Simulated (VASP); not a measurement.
SnSe (space group Cmcm): the measured cell of entry 9008296 of the Crystallography Open Database is

```xyz
4
Lattice="2.1550 -5.8525 0.0000 2.1550 5.8525 0.0000 0.0000 0.0000 4.3180" Properties=species:S:1:pos:R:3 pbc="T T T"
Sn     2.1550    -4.4479     1.0795
Sn     2.1550     4.4479     3.2385
Se     2.1550    -1.6855     1.0795
Se     2.1550     1.6855     3.2385
```

Calculation: SCAN meta-GGA, VASP's PBE PAW potentials (set 64) (plane waves; VASP). Run with 400 eV cut-off, 6×6×6 Γ-centred mesh, tetrahedra with Blöchl corrections, potentials Sn_d Se.

The calculation is for a static lattice at zero pressure; the measurement, at 825 K, holds thermal and zero-point expansion. The entry's conditions were not checked, so it may have been measured under pressure.

How far does the relaxed conventional cell lie from the measured one?

|  | measured | computed | difference |
|---|---|---|---|
| a (Å) | 4.310 | 4.267 | -1.0 % |
| b (Å) | 11.705 | 11.898 | +1.6 % |
| c (Å) | 4.318 | 4.241 | -1.8 % |
| V (Å³/atom) | 27.23 | 26.92 | -1.2 % |

The structure comes from a measured SnSe entry (Cmcm) of the Crystallography Open Database, whose conditions weren't checked. It was relaxed first. Symmetry was kept, so distortions that lower it aren't found.
